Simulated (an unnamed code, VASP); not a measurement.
# BeSnO2 (CuAu-ordered zincblende type (invented)): VASP beside the unnamed code

Aim: how closely do two programs agree when they are given the same cell, functional and k mesh? The cell is generated by rule, not measured, and may not be a known phase. The cell is taken from a series of runs on this material, whose earlier steps may have relaxed, scaled, displaced or heated it; both programs get it as it stands.

Method: plane waves, with VASP 6.6.1 beside it; PBEsol, in the unnamed code.

## (1) The structure

It takes space group P-4m2 (No. 115, tetragonal). Conventional cell: a = 3.224 Å, b = 3.224 Å, c = 4.559 Å, α = 90.00°, β = 90.00°, γ = 90.00°. Be has 4 O at 1.97 Å nearest. Nearest to Sn lie 4 O at 1.97 Å. O has 2 Be at 1.97 Å and 2 Sn at 1.97 Å nearest. Farther neighbours and most contacts between anions are not listed.

Coordinates:

```xyz
4
Lattice="3.2235 0.0000 0.0000 0.0000 3.2235 0.0000 0.0000 0.0000 4.5588" Properties=species:S:1:pos:R:3 pbc="T T T"
Be    0.0000    0.0000    0.0000
Sn    1.6118    1.6118    2.2794
O     0.0000    1.6118    1.1397
O     1.6118    0.0000    3.4191
```

## (2) VASP: relaxation of cell and atoms, PBEsol

The relaxed volume is the usual yardstick between codes: in a stiff, nearly cubic crystal its relative difference is about their pressure difference at one cell divided by the bulk modulus.

Lines of VASP's logs that name or quote its potential files are left out.

File INCAR:

```
  ALGO = Normal
  EDIFF = 1E-6
  EDIFFG = -0.05
  ENCUT = 600
  GGA = PS
  IBRION = 2
  ISIF = 3
  ISMEAR = 0
  LASPH = T
  LCHARG = F
  LREAL = F
  LWAVE = F
  NELM = 80
  NSW = 100
  PREC = Accurate
  SIGMA = 0.1
```

File POSCAR:

```
BeSnO2
1.0
    3.2235300000      0.0000000000      0.0000000000
    0.0000000000      3.2235300000      0.0000000000
    0.0000000000      0.0000000000      4.5587600000
Be Sn O
1 1 2
Direct
    0.0000000000      0.0000000000      0.0000000000
    0.5000000000      0.5000000000      0.5000000000
    0.0000000000      0.5000000000      0.2500000000
    0.5000000000      0.0000000000      0.7500000000
```

File KPOINTS:

```
k-points
0
Gamma
  6 6 4
```

Potentials, in the order of the species: Be, Sn_d and O (PBE family, release 64).

Launch:

```
> mpirun -np 1 vasp_std > vasp.out
```

Numbers of over 12 decimals in the logs are rounded to 6 here.

The log of the run:

```text
[banner, memory and clock lines left out]
POSCAR found type information on POSCAR BeSnO
 POSCAR found :  3 types and       4 ions
|                                                                             |
|                                                                             |
|     You enforced a specific xc type in the INCAR file but a different       |
|     [... a line on the potential file left out ...]
|     I HOPE YOU KNOW WHAT YOU ARE DOING!                                     |
|                                                                             |

 LDA part: xc-table for (Slater+PW92), standard interpolation
 POSCAR, INCAR and KPOINTS ok, starting setup
 FFT: planning ... GRIDC
 FFT: planning ... GRID_SOFT
 FFT: planning ... GRID
 WAVECAR not read
 entering main loop
N       E                     dE             d eps       ncg     rms          rms(c)
DAV:   1     0.282222036508E+03    0.28222E+03   -0.16445E+04  1086   0.241E+03
DAV:   2     0.104694310714E+02   -0.27175E+03   -0.26227E+03  1160   0.532E+02
DAV:   3    -0.229015493257E+02   -0.33371E+02   -0.32684E+02  1250   0.171E+02
DAV:   4    -0.243271163079E+02   -0.14256E+01   -0.14094E+01  1532   0.339E+01
DAV:   5    -0.243452871189E+02   -0.18171E-01   -0.18143E-01  1332   0.392E+00    0.108E+01
DAV:   6    -0.217002006608E+02    0.26451E+01   -0.15472E+01  1632   0.537E+01    0.452E+00
DAV:   7    -0.216796594487E+02    0.20541E-01   -0.98527E-01  1180   0.872E+00    0.230E+00
DAV:   8    -0.216580739039E+02    0.21586E-01   -0.17624E-01  1450   0.414E+00    0.591E-01
DAV:   9    -0.216504507460E+02    0.76232E-02   -0.42108E-02  1714   0.314E+00    0.969E-02
DAV:  10    -0.216507306914E+02   -0.27995E-03   -0.32505E-03  1194   0.527E-01    0.434E-02
DAV:  11    -0.216507043116E+02    0.26380E-04   -0.24734E-04  1710   0.205E-01    0.155E-02
DAV:  12    -0.216507084458E+02   -0.41342E-05   -0.38011E-05  1334   0.568E-02    0.145E-02
DAV:  13    -0.216507052108E+02    0.32350E-05   -0.14690E-05  1388   0.553E-02    0.224E-03
DAV:  14    -0.216507049239E+02    0.28696E-06   -0.10326E-06   720   0.113E-02
   1 F= -.21650705E+02 E0= -.21646006E+02  d E =-.216507E+02
[... from here on, the cycles between the ionic steps are left out ...]
   2 F= -.23392525E+02 E0= -.23391623E+02  d E =-.174182E+01
   3 F= -.23431000E+02 E0= -.23429454E+02  d E =-.178030E+01
   4 F= -.24309143E+02 E0= -.24307775E+02  d E =-.878142E+00
   5 F= -.24621766E+02 E0= -.24620538E+02  d E =-.119077E+01
   6 F= -.24624293E+02 E0= -.24622905E+02  d E =-.119329E+01
   7 F= -.24751386E+02 E0= -.24749393E+02  d E =-.127093E+00
   8 F= -.24751409E+02 E0= -.24749422E+02  d E =-.127116E+00
   9 F= -.24852980E+02 E0= -.24849189E+02  d E =-.101571E+00
  10 F= -.24875342E+02 E0= -.24871506E+02  d E =-.123933E+00
  11 F= -.24922760E+02 E0= -.24917884E+02  d E =-.171351E+00
  12 F= -.24925208E+02 E0= -.24920676E+02  d E =-.173799E+00
  13 F= -.24923027E+02 E0= -.24919547E+02  d E =0.218097E-02
  14 F= -.24942063E+02 E0= -.24938177E+02  d E =-.168554E-01
  15 F= -.24942069E+02 E0= -.24938171E+02  d E =-.168609E-01
       N       E                     dE             d eps       ncg     rms          rms(c)
DAV:   1    -0.249592970261E+02   -0.17228E-01   -0.15076E+00  1124   0.144E+01    0.827E-01
DAV:   2    -0.249471653933E+02    0.12132E-01   -0.67767E-02  1208   0.313E+00    0.294E-01
DAV:   3    -0.249444251156E+02    0.27403E-02   -0.61977E-03  1396   0.166E+00    0.126E-01
DAV:   4    -0.249440455820E+02    0.37953E-03   -0.16833E-03  1650   0.606E-01    0.261E-02
DAV:   5    -0.249440161251E+02    0.29457E-04   -0.16645E-04  1286   0.151E-01    0.105E-02
DAV:   6    -0.249440117496E+02    0.43755E-05   -0.82112E-06  1514   0.405E-02    0.452E-03
DAV:   7    -0.249440122134E+02   -0.46384E-06   -0.14032E-06   636   0.160E-02
  16 F= -.24944012E+02 E0= -.24940024E+02  d E =-.194365E-02
[... lines that VASP prints between these steps are left out, but for these:]
 ZBRENT: extrapolating
 ZBRENT: interpolating
 ZBRENT: interpolating
 ZBRENT: interpolating
 reached required accuracy - stopping structural energy minimisation
```

Parts of OUTCAR (step 2):

```text
 ion  position               nearest neighbor table
   1  0.000  0.000  0.000-   3 1.97   4 1.97   3 1.97   4 1.97
   2  0.500  0.500  0.500-   3 1.97   4 1.97   4 1.97   3 1.97
   3  0.000  0.500  0.250-   1 1.97   2 1.97   1 1.97   2 1.97
   4  0.500  0.000  0.750-   1 1.97   2 1.97   2 1.97   1 1.97

----------------------------------------------------------------------------------------

  volume of cell :      47.3707

  direct lattice vectors                    reciprocal lattice vectors
     3.223530000  0.000000000  0.000000000     0.310218921  0.000000000  0.000000000
     0.000000000  3.223530000  0.000000000     0.000000000  0.310218921  0.000000000
     0.000000000  0.000000000  4.558760000     0.000000000  0.000000000  0.219357896

 Following reciprocal coordinates:
            Coordinates               Weight
  0.000000  0.000000  0.000000      1.000000
  0.166667  0.000000  0.000000      4.000000
  0.333333  0.000000  0.000000      4.000000
  0.500000  0.000000  0.000000      2.000000
  0.166667  0.166667  0.000000      4.000000
  0.333333  0.166667  0.000000      8.000000
  0.500000  0.166667  0.000000      4.000000
  0.333333  0.333333  0.000000      4.000000
  0.500000  0.333333  0.000000      4.000000
  0.500000  0.500000  0.000000      1.000000
  0.000000  0.000000  0.250000      2.000000
  0.166667  0.000000  0.250000      8.000000
  0.333333  0.000000  0.250000      8.000000
  0.500000  0.000000  0.250000      4.000000
  0.166667  0.166667  0.250000      8.000000
  0.333333  0.166667  0.250000     16.000000
  0.500000  0.166667  0.250000      8.000000
  0.333333  0.333333  0.250000      8.000000
  0.500000  0.333333  0.250000      8.000000
  0.500000  0.500000  0.250000      2.000000
  0.000000  0.000000  0.500000      1.000000
  0.166667  0.000000  0.500000      4.000000
  0.333333  0.000000  0.500000      4.000000
[...]
band No.  band energies     occupation
      1     -14.5627      2.00000
      2     -14.5102      2.00000
      3     -14.3282      2.00000
      4     -14.1456      2.00000
      5     -14.1454      2.00000
      6     -11.0241      2.00000
      7     -10.7649      2.00000
      8      -0.7074      2.00000
      9       0.0712      2.00000
     10       2.3006      2.00000
     11       2.7199      2.00000
     12       3.7445      2.00000
     13       5.2067      2.00000
     14       6.6974      2.00000
     15       6.9882      1.92539
     16      13.5423      0.00000
     17      15.0328      0.00000
     18      17.5386      0.00000

 k-point    15 :       0.1667    0.1667    0.2500
  band No.  band energies     occupation
      1     -14.6404      2.00000
      2     -14.3425      2.00000
      3     -14.2571      2.00000
      4     -14.2539      2.00000
      5     -14.2331      2.00000
      6     -11.7075      2.00000
      7     -10.7133      2.00000
      8      -1.8948      2.00000
      9       1.9705      2.00000
     10       2.5426      2.00000
     11       2.9565      2.00000
     12       4.0373      2.00000
     13       4.8967      2.00000
     14       6.2999      2.00000
     15      10.4210      0.00000
     16      12.5102      0.00000
     17      13.5577      0.00000
     18      15.0415      0.00000

 k-point    16 :       0.3333    0.1667    0.2500
  band No.  band energies     occupation
      1     -14.4994      2.00000
      2     -14.4039      2.00000
      3     -14.3425      2.00000
      4     -14.2616      2.00000
      5     -14.1850      2.00000
      6     -11.2506      2.00000
      7     -10.6126      2.00000
      8      -1.1348      2.00000
      9       1.3760      2.00000
     10       1.9451      2.00000
     11       2.7729      2.00000
     12       3.7855      2.00000
     13       4.6662      2.00000
     14       6.3454      2.00000
     15       8.6547      0.00000
     16      12.3671      0.00000
     17      14.4950      0.00000
     18      16.1481      0.00000

 k-point    17 :       0.5000    0.1667    0.2500
  band No.  band energies     occupation
      1     -14.4982      2.00000
      2     -14.4321      2.00000
      3     -14.3847      2.00000
      4     -14.2433      2.00000
      5     -14.1100      2.00000
      6     -10.8861      2.00000
      7     -10.6907      2.00000
      8      -0.3523      2.00000
      9       0.3568      2.00000
     10       2.3471      2.00000
     11       2.5387      2.00000
     12       3.4400      2.00000
     13       4.5504      2.00000
     14       6.8690      1.99948
     15       7.0678      1.48890
     16      13.3399      0.00000
     17      14.9519      0.00000
     18      15.4677      0.00000

 [... further k-points ...]

------------------------ aborting loop because EDIFF is reached ----------------------------------------

  FORCE on cell =-STRESS in cart. coord.  units (eV):
  Direction    XX          YY          ZZ          XY          YZ          ZX
  --------------------------------------------------------------------------------------
  augment   190.77692   190.77692   194.47285     0.00000    -0.00000     0.00000
  -------------------------------------------------------------------------------------
  Total        0.1732932      0.1732932      0.0550461      0.0000000      0.0000000      0.0000000
  in kB        6.1822021      6.1822021      1.9637604      0.0000000      0.0000000      0.0000000
  external PRESSURE =       4.7760549 kB  Pullay stress =       0.0000000 kB

 VOLUME and BASIS-vectors are now :
 -----------------------------------------------------------------------------
  energy-cutoff  :      600.00
  volume of cell :       44.91
      direct lattice vectors                 reciprocal lattice vectors
     2.929279821 -0.000000000 -0.000000000     0.341380838 -0.000000000 -0.000000000
     0.000000000  2.929279821  0.000000000    -0.000000000  0.341380838 -0.000000000
     0.000000000  0.000000000  5.233921988     0.000000000 -0.000000000  0.191061312

 POSITION                                       TOTAL-FORCE (eV/Angst)
 -----------------------------------------------------------------------------------
      0.00000      0.00000      0.00000         0.000000     -0.000000      0.000000
      1.46464      1.46464      2.61696        -0.000000      0.000000      0.000000
      0.00000      1.46464      0.84821         0.000000      0.000000      0.006689
      1.46464      0.00000      4.38571        -0.000000     -0.000000     -0.006689
 -----------------------------------------------------------------------------------
    total drift:                                0.000000      0.000000      0.000000

  FREE ENERGIE OF THE ION-ELECTRON SYSTEM (eV)
  ---------------------------------------------------
  free  energy   TOTEN  =       -24.9440122134 eV

  energy  without entropy=      -24.9360362511  energy(sigma->0) =      -24.94002423

 reached required accuracy - stopping structural energy minimisation

[... 7 further parts left out ...]
```

CONTCAR:

```
BeSnO2
   1.00000000000000
     2.9292798213504958   -0.0000000000000000   -0.0000000000000000
     0.0000000000000000    2.9292798213504958    0.0000000000000000
     0.0000000000000000    0.0000000000000000    5.2339219878328880
  Be              Sn              O
     1     1     2
Direct
     0.0000000000000000    0.0000000000000000    0.0000000000000000
     0.5000000000000000    0.5000000000000000    0.5000000000000000
     0.0000000000000000    0.5000000000000000    0.1620604670661879
     0.5000000000000000    0.0000000000000000    0.8379395329338121
```

(Part 1 of 2 ends here.)

[Lines on the potential files, build, host, timing and source positions are cut from VASP's logs without a mark.]

[Logs are printed without paths, hosts, clocks, repeated set-up lines and the standing remarks that a program may print on its own settings, such as how far it seeks lower states.]

[Hosts, paths, dates, database ids (printed as entryN), source tags and the programs' standing remarks are cut or masked in the printed files.]

[VASP runs that did not converge can be left out without a line of their own.]
